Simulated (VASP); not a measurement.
OSZICAR of a VASP run on Yb (fcc):

**OSZICAR**
```
       N       E                     dE             d eps       ncg     rms          rms(c)
DAV:   1    -0.457702017907E+02   -0.45770E+02   -0.45094E+03   920   0.916E+02
DAV:   2    -0.503484263641E+02   -0.45782E+01   -0.45333E+01  1136   0.527E+01
DAV:   3    -0.503786318866E+02   -0.30206E-01   -0.30163E-01  1240   0.489E+00
DAV:   4    -0.503787010291E+02   -0.69142E-04   -0.69141E-04  1280   0.196E-01
DAV:   5    -0.503787010634E+02   -0.34369E-07   -0.34211E-07  1160   0.442E-03    0.875E+00
DAV:   6    -0.504462203401E+02   -0.67519E-01   -0.62179E-01   896   0.745E+00    0.512E+00
DAV:   7    -0.505821834642E+02   -0.13596E+00   -0.14303E-01   896   0.419E+00    0.161E-01
DAV:   8    -0.504648436162E+02    0.11734E+00   -0.11152E-01   936   0.348E+00    0.102E-01
DAV:   9    -0.505608286257E+02   -0.95985E-01   -0.23782E-02   928   0.166E+00    0.712E-02
DAV:  10    -0.505435434927E+02    0.17285E-01   -0.19811E-03   912   0.646E-01    0.343E-02
DAV:  11    -0.505345041555E+02    0.90393E-02   -0.58892E-03   896   0.112E+00    0.371E-02
DAV:  12    -0.505354070809E+02   -0.90293E-03   -0.61680E-03   896   0.112E+00    0.137E-02
DAV:  13    -0.505353497019E+02    0.57379E-04   -0.54365E-04   920   0.357E-01    0.229E-02
DAV:  14    -0.505309718411E+02    0.43779E-02   -0.10066E-02   896   0.133E+00    0.324E-02
DAV:  15    -0.505309072015E+02    0.64640E-04   -0.30116E-03   896   0.776E-01    0.268E-02
DAV:  16    -0.505332567707E+02   -0.23496E-02   -0.46846E-03   896   0.886E-01    0.684E-02
DAV:  17    -0.505333123732E+02   -0.55603E-04   -0.78287E-05  1344   0.104E-01    0.744E-02
DAV:  18    -0.505334381096E+02   -0.12574E-03   -0.10576E-05   920   0.415E-02    0.886E-02
DAV:  19    -0.505334469799E+02   -0.88703E-05   -0.82031E-07  1016   0.921E-03    0.907E-02
DAV:  20    -0.505338700070E+02   -0.42303E-03   -0.69860E-04   896   0.289E-01    0.259E-02
DAV:  21    -0.505335761310E+02    0.29388E-03   -0.18563E-04   896   0.127E-01    0.267E-02
DAV:  22    -0.505337485327E+02   -0.17240E-03   -0.93748E-05   896   0.116E-01    0.262E-02
DAV:  23    -0.505338253866E+02   -0.76854E-04   -0.50472E-05   912   0.735E-02    0.296E-02
DAV:  24    -0.505338573247E+02   -0.31938E-04   -0.54262E-06  1088   0.226E-02    0.307E-02
DAV:  25    -0.505339546759E+02   -0.97351E-04   -0.49322E-05   904   0.600E-02    0.310E-02
DAV:  26    -0.505340268253E+02   -0.72149E-04   -0.22634E-05   912   0.462E-02    0.283E-02
DAV:  27    -0.505341368709E+02   -0.11005E-03   -0.52400E-05   912   0.652E-02    0.264E-02
DAV:  28    -0.505343531972E+02   -0.21633E-03   -0.44534E-04   896   0.215E-01    0.154E-02
DAV:  29    -0.505344772667E+02   -0.12407E-03   -0.29183E-04   928   0.155E-01    0.623E-03
DAV:  30    -0.505344814563E+02   -0.41896E-05   -0.35259E-05   912   0.842E-02    0.167E-03
DAV:  31    -0.505344851352E+02   -0.36790E-05   -0.72550E-06   944   0.397E-02    0.473E-03
DAV:  32    -0.505344765350E+02    0.86003E-05   -0.93109E-06   896   0.417E-02    0.911E-04
DAV:  33    -0.505344680091E+02    0.85258E-05   -0.89663E-06   896   0.364E-02    0.152E-03
DAV:  34    -0.505344700128E+02   -0.20037E-05   -0.27782E-06   896   0.207E-02    0.493E-04
DAV:  35    -0.505344685018E+02    0.15110E-05   -0.62618E-07   888   0.821E-03    0.140E-03
DAV:  36    -0.505344715906E+02   -0.30888E-05   -0.51994E-07   896   0.963E-03    0.289E-04
DAV:  37    -0.505344707354E+02    0.85516E-06   -0.14574E-07   448   0.435E-03
   1 F= -.50534471E+02 E0= -.50534631E+02  d E =-.505345E+02
```

Which electronic solver shows in the log?

It is blocked Davidson (ALGO = Normal, or the opening steps of other solvers). The INCAR had ALGO = Normal.

Can the final energy be trusted as converged?

The calculation finished and met its thresholds. It stopped with EDIFF = 1E-6, NELM = 100, NSW = 60 and EDIFFG = -0.01 after 1 ionic step (SCAN meta-GGA, plane waves, VASP's PBE PAW potentials (set 64)). The 4f electrons are frozen in the core of the lanthanide potential, so the filled 4f levels of divalent Yb are missing from the bands.

The compound is Yb in the fcc structure. It was relaxed first, which changed the volume by -9 %. The start is the result of an earlier pass.
